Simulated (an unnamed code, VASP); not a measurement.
**ZrSeS: VASP beside the unnamed code**

Aim: how closely do two programs agree when they are given the same cell, functional and k mesh? The cell is taken from a series of runs on this material, whose earlier steps may have relaxed, scaled, displaced or heated it; both programs get it as it stands.

Calculated with the unnamed code; plane waves, with VASP 6.6.1 beside it; PBEsol.

**1. The starting structure**

The cell holds 3 atoms: 1 Zr, 1 S and 1 Se. Cell: a = 3.870 Å, b = 3.732 Å, c = 30.000 Å, α = 90.0°, β = 90.0°, γ = 121.2°. Vacuum lies along c.

Structure file:

```cif
data_structure
_symmetry_space_group_name_H-M 'P 1'
_symmetry_Int_Tables_number 1
_cell_length_a 3.8696
_cell_length_b 3.7323
_cell_length_c 30.0000
_cell_angle_alpha 90.000
_cell_angle_beta 90.000
_cell_angle_gamma 121.225
_cell_volume 370.51
loop_
_atom_site_label
_atom_site_type_symbol
_atom_site_fract_x
_atom_site_fract_y
_atom_site_fract_z
_atom_site_occupancy
Zr1 Zr 0.99883 0.99766 0.33505 1
S2 S 0.33759 0.67518 0.37974 1
Se3 Se 0.66358 0.32717 0.28188 1
```

**2. VASP: zone-centre phonons, PBEsol, pair 1**

Second derivatives magnify differences that forces hide, and they need a tight electronic threshold.

Lines of VASP's logs that name or quote its potential files are left out.

Input file INCAR:

```
SYSTEM = ZrSeS
PREC = Accurate
ENCUT = 500
EDIFF = 1E-08
NELM = 120
ISMEAR = 0
SIGMA = 0.01
LREAL = .FALSE.
ALGO = Normal
GGA = PS
NBANDS = 18
LASPH = .TRUE.
LORBIT = 11
LWAVE = .FALSE.
LCHARG = .FALSE.
ISIF = 2
IBRION = 8
GGA_COMPAT = .FALSE.
EFERMI = MIDGAP
NELMDL = -8
KPAR = 2
```

Input file POSCAR:

```
ZrSeS
1.0
    3.8696008585      0.0000000000      0.0000000000
   -1.9348004293      3.1915929962      0.0000000000
    0.0000000000      0.0000000000     30.0000000000
Zr S Se
1 1 1
Direct
    0.9988287012      0.9976574024      0.3350454040
    0.3375878775      0.6751757550      0.3797418590
    0.6635834212      0.3271668425      0.2818794037
```

Input file KPOINTS:

```
Automatic mesh
0
Gamma
12 12 1
0 0 0
```

PAW data sets: Zr_sv, S and Se (PBE family, release 64).

Command:

```console
mpirun -np 2 vasp_std
```

Numbers of over 12 decimals in the logs are rounded to 6 here.

Log:

```text
[banner, memory and clock lines left out]
running    2 mpi-ranks, on    1 nodes
 distrk:  each k-point on    1 cores,    2 groups
 distr:  one band on    1 cores,    1 groups

 POSCAR found type information on POSCAR ZrS Se
 POSCAR found :  3 types and       3 ions
|                                                                             |
|               ----> ADVICE to this user running VASP <----                  |
|                                                                             |
|     You enforced a specific xc type in the INCAR file but a different       |
|     [... a line on the potential file left out ...]
|     I HOPE YOU KNOW WHAT YOU ARE DOING!                                     |
|                                                                             |

 LDA part: xc-table for (Slater+PW92), standard interpolation
 POSCAR, INCAR and KPOINTS ok, starting setup
 FFT: planning ... GRIDC
 FFT: planning ... GRID_SOFT
 FFT: planning ... GRID
 WAVECAR not read
 entering main loop
       N       E                     dE             d eps       ncg     rms          rms(c)
DAV:   1     0.157238461322E+03    0.15724E+03   -0.96707E+03  2052   0.922E+02
DAV:   2    -0.235703843212E+01   -0.15960E+03   -0.15575E+03  2146   0.207E+02
DAV:   3    -0.227800455825E+02   -0.20423E+02   -0.20371E+02  2718   0.671E+01
DAV:   4    -0.235039712583E+02   -0.72393E+00   -0.72283E+00  2352   0.110E+01
DAV:   5    -0.235249360202E+02   -0.20965E-01   -0.20957E-01  2488   0.183E+00
DAV:   6    -0.235252778364E+02   -0.34182E-03   -0.34175E-03  2272   0.239E-01
DAV:   7    -0.235252882384E+02   -0.10402E-04   -0.10401E-04  2512   0.358E-02
DAV:   8    -0.235252884444E+02   -0.20602E-06   -0.20595E-06  2320   0.575E-03    0.147E+01
DAV:   9    -0.216632279769E+02    0.18621E+01   -0.61898E+00  1700   0.137E+01    0.644E+00
DAV:  10    -0.215866144389E+02    0.76614E-01   -0.58714E-01  2324   0.416E+00    0.247E+00
DAV:  11    -0.215831925506E+02    0.34219E-02   -0.68254E-02  2088   0.159E+00    0.547E-01
DAV:  12    -0.215818007263E+02    0.13918E-02   -0.71188E-03  2132   0.577E-01    0.299E-01
DAV:  13    -0.215810823720E+02    0.71835E-03   -0.17101E-03  2272   0.268E-01    0.120E-01
DAV:  14    -0.215810426200E+02    0.39752E-04   -0.18745E-04  2096   0.802E-02    0.453E-02
[...]
DAV:  24    -0.215815202322E+02   -0.71404E-05   -0.24949E-07  1906   0.112E-03    0.390E-04
DAV:  25    -0.215815238930E+02   -0.36608E-05   -0.97833E-08  1940   0.734E-04    0.273E-04
DAV:  26    -0.215815248095E+02   -0.91656E-06   -0.88836E-09  1824   0.253E-04    0.163E-04
DAV:  27    -0.215815256061E+02   -0.79664E-06   -0.73845E-09  1646   0.257E-04    0.182E-04
DAV:  28    -0.215815257113E+02   -0.10520E-06    0.28682E-10  1672   0.100E-04    0.316E-05
DAV:  29    -0.215815257842E+02   -0.72818E-07    0.70299E-10  1368   0.580E-05    0.564E-05
DAV:  30    -0.215815257959E+02   -0.11764E-07    0.94555E-10  1264   0.248E-05    0.125E-05
DAV:  31    -0.215815258017E+02   -0.57557E-08    0.94930E-10  1126   0.173E-05
   1 F= -.21581526E+02 E0= -.21581526E+02  d E =0.000000E+00
 Linear response reoptimize wavefunctions to high precision
DAV:   1    -0.215815258039E+02   -0.22283E-08    0.97357E-10  1368   0.967E-06
DAV:   2    -0.215815258039E+02   -0.90949E-11    0.98111E-10  1050   0.273E-06
 Linear response DOF=           9
 Linear response progress:
  Degree of freedom:   1/  9
       N       E                     dE             d eps       ncg     rms          rms(c)
RMM:   1    -0.720538992903E+00   -0.72054E+00    0.29835E+00  2932   0.146E+01
RMM:   2    -0.668044063892E+00    0.52495E-01   -0.22172E-01  4286   0.289E+00    0.228E-01
RMM:   3    -0.670249199802E+00   -0.22051E-02   -0.39428E-02  5144   0.924E-01    0.964E-02
RMM:   4    -0.672659056193E+00   -0.24099E-02   -0.89137E-03  6515   0.334E-01    0.556E-02
RMM:   5    -0.673044873245E+00   -0.38582E-03   -0.64042E-04  6619   0.112E-01    0.237E-02
RMM:   6    -0.672988927943E+00    0.55945E-04   -0.15698E-04  6724   0.571E-02    0.404E-03
[...]
RMM:  13    -0.105473782812E+00   -0.79336E-08   -0.12710E-06  7234   0.122E-04    0.237E-05
RMM:  14    -0.105473787194E+00   -0.43819E-08   -0.32067E-07  7243   0.646E-05    0.831E-06
RMM:  15    -0.105473809650E+00   -0.22456E-07   -0.31069E-07  7153   0.353E-05    0.335E-06
RMM:  16    -0.105473805728E+00    0.39225E-08   -0.79181E-08  7083   0.198E-05    0.106E-06
 first order change of Fermi-energy  -0.30460E-03
 force on displaced ion       2 direction 1 :  -4.605   0.012  -0.000
 Linear response progress:
  Degree of freedom:   5/  9
       N       E                     dE             d eps       ncg     rms          rms(c)
RMM:   1    -0.117456977944E+00   -0.11746E+00   -0.12701E-01  4033   0.175E+00
RMM:   2    -0.103385992856E+00    0.14071E-01   -0.12988E-02  3154   0.552E-01    0.136E-01
RMM:   3    -0.103818449069E+00   -0.43246E-03   -0.13347E-03  3299   0.182E-01    0.667E-02
RMM:   4    -0.104260191408E+00   -0.44174E-03   -0.45232E-04  3263   0.908E-02    0.222E-02
RMM:   5    -0.104354914185E+00   -0.94723E-04   -0.12144E-04  3683   0.399E-02    0.124E-02
RMM:   6    -0.104339147411E+00    0.15767E-04   -0.22580E-05  3767   0.162E-02    0.435E-03
RMM:   7    -0.104352099108E+00   -0.12952E-04   -0.11496E-05  3865   0.757E-03    0.186E-03
[...]
RMM:   9    -0.139002439220E+00    0.14514E-05   -0.63629E-07  3868   0.205E-03    0.418E-04
RMM:  10    -0.139000147249E+00    0.22920E-05    0.27442E-06  3714   0.126E-03    0.228E-04
RMM:  11    -0.138997785228E+00    0.23620E-05    0.24442E-06  3730   0.792E-04    0.160E-04
RMM:  12    -0.138996044748E+00    0.17405E-05   -0.91800E-07  3526   0.647E-04    0.136E-04
RMM:  13    -0.138995586818E+00    0.45793E-06    0.75663E-07  3676   0.468E-04    0.493E-05
RMM:  14    -0.138995415112E+00    0.17171E-06    0.96002E-07  3935   0.244E-04    0.267E-05
RMM:  15    -0.138995448092E+00   -0.32980E-07    0.10784E-06  3772   0.152E-04    0.142E-05
RMM:  16    -0.138995394084E+00    0.54008E-07    0.70122E-07  3606   0.118E-04    0.149E-05
RMM:  17    -0.138995403262E+00   -0.91780E-08    0.54812E-07  3863   0.687E-05    0.540E-06
RMM:  18    -0.138995369563E+00    0.33700E-07    0.38125E-07  3754   0.410E-05    0.261E-06
RMM:  19    -0.138995359128E+00    0.10434E-07    0.20414E-07  3545   0.281E-05    0.212E-06
RMM:  20    -0.138995357216E+00    0.19117E-08    0.87487E-08  3905   0.167E-05    0.107E-06
 first order change of Fermi-energy  -0.12277E+01
 force on displaced ion       2 direction 3 :   0.000  -0.393  -8.128
 Linear response progress:
  Degree of freedom:   7/  9
       N       E                     dE             d eps       ncg     rms          rms(c)
RMM:   1    -0.862037226295E-01   -0.86204E-01   -0.20178E-02  6818   0.124E+00
RMM:   2    -0.797831575759E-01    0.64206E-02   -0.76816E-03  5268   0.373E-01    0.901E-02
RMM:   3    -0.801210131498E-01   -0.33786E-03   -0.99610E-04  5701   0.127E-01    0.521E-02
RMM:   4    -0.805399002731E-01   -0.41889E-03   -0.31462E-04  5582   0.801E-02    0.101E-02
RMM:   5    -0.805244423185E-01    0.15458E-04   -0.10712E-04  6232   0.328E-02    0.602E-03
RMM:   6    -0.805295695129E-01   -0.51272E-05   -0.20038E-05  6618   0.143E-02    0.338E-03
RMM:   7    -0.805411227207E-01   -0.11553E-04    0.11910E-06  6784   0.647E-03    0.218E-03
RMM:   8    -0.805444417429E-01   -0.33190E-05   -0.12978E-05  6699   0.347E-03    0.507E-04
RMM:   9    -0.805465741750E-01   -0.21324E-05    0.12409E-05  6962   0.174E-03    0.334E-04
RMM:  10    -0.805466293495E-01   -0.55174E-07   -0.21548E-06  7071   0.867E-04    0.110E-04
RMM:  11    -0.805468332301E-01   -0.20388E-06    0.34874E-06  7094   0.449E-04    0.809E-05
RMM:  12    -0.805467613284E-01    0.71902E-07   -0.82697E-07  7154   0.239E-04    0.159E-05
RMM:  13    -0.805467552453E-01    0.60831E-08    0.90260E-07  7128   0.126E-04    0.166E-05
RMM:  14    -0.805467762651E-01   -0.21020E-07   -0.38250E-07  7159   0.696E-05    0.713E-06
RMM:  15    -0.805467929135E-01   -0.16648E-07    0.26117E-07  7246   0.378E-05    0.398E-06
RMM:  16    -0.805468055004E-01   -0.12587E-07   -0.98038E-08  7198   0.205E-05    0.174E-06
RMM:  17    -0.805468069494E-01   -0.14490E-08    0.81188E-08  6704   0.118E-05    0.770E-07
 first order change of Fermi-energy  -0.35619E-03
 force on displaced ion       3 direction 1 :  -3.170  -0.006   0.001
 Linear response progress:
  Degree of freedom:   8/  9
       N       E                     dE             d eps       ncg     rms          rms(c)
RMM:   1    -0.853823170050E-01   -0.85382E-01   -0.22670E-02  3973   0.125E+00
RMM:   2    -0.788681299986E-01    0.65142E-02   -0.80946E-03  3101   0.380E-01    0.914E-02
RMM:   3    -0.792250496353E-01   -0.35692E-03   -0.11988E-03  3382   0.132E-01    0.537E-02
RMM:   4    -0.796411795924E-01   -0.41613E-03   -0.33640E-04  3243   0.816E-02    0.100E-02
RMM:   5    -0.796297805567E-01    0.11399E-04   -0.10645E-04  3730   0.331E-02    0.665E-03
RMM:   6    -0.796317331116E-01   -0.19526E-05   -0.21497E-05  3882   0.147E-02    0.314E-03
RMM:   7    -0.796419007862E-01   -0.10168E-04   -0.11107E-05  3947   0.670E-03    0.153E-03
RMM:   8    -0.796442619678E-01   -0.23612E-05   -0.11827E-05  3968   0.350E-03    0.578E-04
RMM:   9    -0.796463195328E-01   -0.20576E-05    0.59095E-06  4082   0.185E-03    0.224E-04
RMM:  10    -0.796465633391E-01   -0.24381E-06   -0.27072E-06  4075   0.958E-04    0.834E-05
RMM:  11    -0.796464166091E-01    0.14673E-06    0.14992E-06  4147   0.498E-04    0.573E-05
RMM:  12    -0.796466610315E-01   -0.24442E-06   -0.13789E-06  4031   0.279E-04    0.333E-05
RMM:  13    -0.796466053944E-01    0.55637E-07    0.44567E-07  4137   0.155E-04    0.175E-05
RMM:  14    -0.796465591073E-01    0.46287E-07   -0.54403E-07  4184   0.849E-05    0.122E-05
RMM:  15    -0.796466089536E-01   -0.49846E-07    0.47724E-08  3759   0.541E-05    0.738E-06
RMM:  16    -0.796466285440E-01   -0.19590E-07   -0.10119E-07  3999   0.332E-05    0.681E-06
RMM:  17    -0.796466219103E-01    0.66338E-08    0.22582E-08  4008   0.193E-05    0.610E-06
 first order change of Fermi-energy  -0.96274E-01
 force on displaced ion       3 direction 2 :   0.000  -3.639  -0.580
 Linear response progress:
  Degree of freedom:   9/  9
       N       E                     dE             d eps       ncg     rms          rms(c)
RMM:   1    -0.123625978783E+00   -0.12363E+00   -0.13770E-02  3967   0.125E+00
RMM:   2    -0.116352058798E+00    0.72739E-02   -0.72858E-03  3097   0.378E-01    0.151E-01
RMM:   3    -0.116430916472E+00   -0.78858E-04   -0.80234E-04  3202   0.128E-01    0.102E-01
RMM:   4    -0.116575649721E+00   -0.14473E-03   -0.29344E-04  3401   0.700E-02    0.244E-02
RMM:   5    -0.116603168981E+00   -0.27519E-04   -0.88695E-05  3728   0.354E-02    0.906E-03
RMM:   6    -0.116581361910E+00    0.21807E-04   -0.18906E-05  3837   0.159E-02    0.458E-03
RMM:   7    -0.116572248765E+00    0.91131E-05   -0.38083E-06  3723   0.899E-03    0.964E-04
RMM:   8    -0.116575295168E+00   -0.30464E-05   -0.75939E-06  3920   0.440E-03    0.880E-04
RMM:   9    -0.116575343462E+00   -0.48293E-07    0.38146E-06  3976   0.236E-03    0.495E-04
RMM:  10    -0.116575403253E+00   -0.59791E-07    0.21804E-06  4033   0.123E-03    0.295E-04
RMM:  11    -0.116574600827E+00    0.80243E-06    0.76028E-07  3894   0.687E-04    0.750E-05
RMM:  12    -0.116574570373E+00    0.30454E-07   -0.55233E-07  3965   0.370E-04    0.798E-05
RMM:  13    -0.116574337874E+00    0.23250E-06   -0.31079E-07  3614   0.249E-04    0.494E-05
RMM:  14    -0.116574414332E+00   -0.76459E-07   -0.87451E-08  3940   0.151E-04    0.396E-05
RMM:  15    -0.116574406667E+00    0.76652E-08   -0.81357E-08  3938   0.852E-05    0.220E-05
 first order change of Fermi-energy  -0.42218E+00
 force on displaced ion       3 direction 3 :   0.000  -0.597  -8.568
 Linear response finished
```

Parts of OUTCAR (step 2):

```text
ion  position               nearest neighbor table
   1  0.999  0.998  0.335-   2 2.54   2 2.57   2 2.57   3 2.67   3 2.72   3 2.72
   2  0.338  0.675  0.380-   1 2.54   1 2.57   1 2.57
   3  0.664  0.327  0.282-   1 2.67   1 2.72   1 2.72

  LATTYP: Found a base centered orthorhombic cell.
 ALAT       =     3.8696008585
 B/A-ratio  =     1.6495721977
 C/A-ratio  =     7.7527375812

 Subroutine GETGRP returns: Found  2 space group operations
 (whereof  2 operations were pure point group operations)

The static configuration has the point symmetry C_1h.

 Found     43 irreducible k-points:

   k-points           NKPTS =     43   k-points in BZ     NKDIM =     43   number of bands    NBANDS=     18

   dimension x,y,z NGX =    28 NGY =   28 NGZ =  224
   dimension x,y,z NGXF=    56 NGYF=   56 NGZF=  448

   ENCUT  =  500.0 eV  36.75 Ry    6.06 a.u.   7.06  6.80 54.70*2*pi/ulx,y,z

   NELECT =      24.0000    total number of electrons

 k-points in reciprocal lattice and weights: Automatic mesh
   0.00000000  0.00000000  0.00000000       0.007
   0.08333333  0.00000000  0.00000000       0.028
   0.16666667  0.00000000  0.00000000       0.028
   0.25000000  0.00000000  0.00000000       0.028
   0.33333333 -0.00000000  0.00000000       0.028
   0.41666667  0.00000000  0.00000000       0.028
   0.50000000  0.00000000  0.00000000       0.014
   0.00000000  0.08333333  0.00000000       0.014
   0.08333333  0.08333333  0.00000000       0.028
[...]
0.16666667  0.41666667  0.00000000       0.014
   0.00000000  0.50000000  0.00000000       0.007

 average (electrostatic) potential at core
       1 -87.8637       2 -94.7265       3 -60.9568

  Total       -2.3909675     -0.4972083      0.0423742      0.0000000      0.0050098     -0.0000000
  in kB      -10.3392567     -2.1500769      0.1832387      0.0000000      0.0216639     -0.0000000
  external PRESSURE =      -4.1020316 kB  Pullay stress =       0.0000000 kB

  energy-cutoff  :      500.00
  volume of cell :      370.51
      direct lattice vectors                 reciprocal lattice vectors
     3.869600859  0.000000000  0.000000000     0.258424586  0.156661580  0.000000000
    -1.934800429  3.191592996  0.000000000     0.000000000  0.313323159  0.000000000
     0.000000000  0.000000000 30.000000000     0.000000000  0.000000000  0.033333333

 POSITION                                       TOTAL-FORCE (eV/Angst)
 -----------------------------------------------------------------------------------
      1.93480      3.18412     10.05136        -0.000000      0.001086      0.006775
     -0.00000      2.15489     11.39226        -0.000000      0.001129      0.016999
      1.93480      1.04418      8.45638         0.000000     -0.002214     -0.023774
 -----------------------------------------------------------------------------------
    total drift:                               -0.000000      0.000016      0.000101

 Eigenvectors and eigenvalues of the dynamical matrix
 ----------------------------------------------------

   1 f  =    9.062930 THz    56.944069 2PiTHz  302.306806 cm-1    37.481250 meV
             X         Y         Z           dx          dy          dz
      1.934800  3.184116 10.051362     0.000000   -0.061396   -0.566760
     -0.000000  2.154886 11.392256    -0.000000    0.091961    0.811160
      1.934800  1.044183  8.456382     0.000000    0.007644    0.092294

   2 f  =    6.617001 THz    41.575841 2PiTHz  220.719380 cm-1    27.365703 meV
             X         Y         Z           dx          dy          dz
      1.934800  3.184116 10.051362     0.000000   -0.144215    0.317684
     -0.000000  2.154886 11.392256    -0.000000    0.733044    0.183045
      1.934800  1.044183  8.456382     0.000000   -0.311898   -0.458410

   3 f  =    6.555487 THz    41.189340 2PiTHz  218.667512 cm-1    27.111304 meV
             X         Y         Z           dx          dy          dz
      1.934800  3.184116 10.051362     0.000000   -0.186053   -0.347564
     -0.000000  2.154886 11.392256    -0.000000    0.537868   -0.387152
      1.934800  1.044183  8.456382     0.000000   -0.142962    0.620449

   4 f  =    6.476062 THz    40.690296 2PiTHz  216.018167 cm-1    26.782827 meV
             X         Y         Z           dx          dy          dz
      1.934800  3.184116 10.051362     0.232782    0.000000    0.000000
     -0.000000  2.154886 11.392256    -0.914029   -0.000000    0.000000
      1.934800  1.044183  8.456382     0.332211    0.000000   -0.000000

   5 f  =    3.526077 THz    22.154993 2PiTHz  117.617258 cm-1    14.582675 meV
             X         Y         Z           dx          dy          dz
      1.934800  3.184116 10.051362    -0.000000    0.699440   -0.076699
     -0.000000  2.154886 11.392256     0.000000   -0.080172    0.006127
      1.934800  1.044183  8.456382     0.000000   -0.701630    0.078431

   6 f  =    3.220668 THz    20.236052 2PiTHz  107.429913 cm-1    13.319606 meV
             X         Y         Z           dx          dy          dz
      1.934800  3.184116 10.051362     0.703125    0.000000   -0.000000
     -0.000000  2.154886 11.392256    -0.077821   -0.000000    0.000000
      1.934800  1.044183  8.456382    -0.706795   -0.000000    0.000000

   7 f/i=    0.001286 THz     0.008083 2PiTHz    0.042912 cm-1     0.005320 meV
             X         Y         Z           dx          dy          dz
      1.934800  3.184116 10.051362     0.671884   -0.000000   -0.000000
     -0.000000  2.154886 11.392256     0.398115   -0.000000   -0.000000
      1.934800  1.044183  8.456382     0.624561   -0.000000   -0.000000

   8 f/i=    0.001351 THz     0.008491 2PiTHz    0.045078 cm-1     0.005589 meV
             X         Y         Z           dx          dy          dz
      1.934800  3.184116 10.051362    -0.000000   -0.103945   -0.663612
     -0.000000  2.154886 11.392256    -0.000000   -0.061629   -0.393415
      1.934800  1.044183  8.456382    -0.000000   -0.096465   -0.617200

   9 f/i=    0.002798 THz     0.017583 2PiTHz    0.093347 cm-1     0.011574 meV
             X         Y         Z           dx          dy          dz
      1.934800  3.184116 10.051362     0.000000    0.663925   -0.103898
     -0.000000  2.154886 11.392256     0.000000    0.393272   -0.061769
      1.934800  1.044183  8.456382     0.000000    0.616954   -0.096426

 ELASTIC MODULI CONTR FROM IONIC RELAXATION (kBar)
 Direction    XX          YY          ZZ          XY          YZ          ZX
 --------------------------------------------------------------------------------
 XX         -86.2639    -55.9136   -113.6622      0.0000     37.1810     -0.0000
 YY         -55.9136    -98.8839   -118.6054      0.0000    -58.2851      0.0000
 ZZ        -113.6622   -118.6054   -186.1487      0.0000     -8.4910      0.0000
 XY           0.0000      0.0000      0.0000    -12.7205      0.0000     36.6632
 YZ          37.1810    -58.2851     -8.4910      0.0000   -137.1184      0.0000
 ZX          -0.0000      0.0000      0.0000     36.6632      0.0000   -109.5044
 --------------------------------------------------------------------------------
```

(Continued in part 2 of 2.)

[Lines on the potential files, build, host, timing and source positions are cut from VASP's logs without a mark.]

[Logs are printed without paths, hosts, clocks, repeated set-up lines and the standing remarks that a program may print on its own settings, such as how far it seeks lower states.]

[Hosts, paths, dates, database ids (printed as entryN), source tags and the programs' standing remarks are cut or masked in the printed files.]

[VASP runs that did not converge can be left out without a line of their own.]
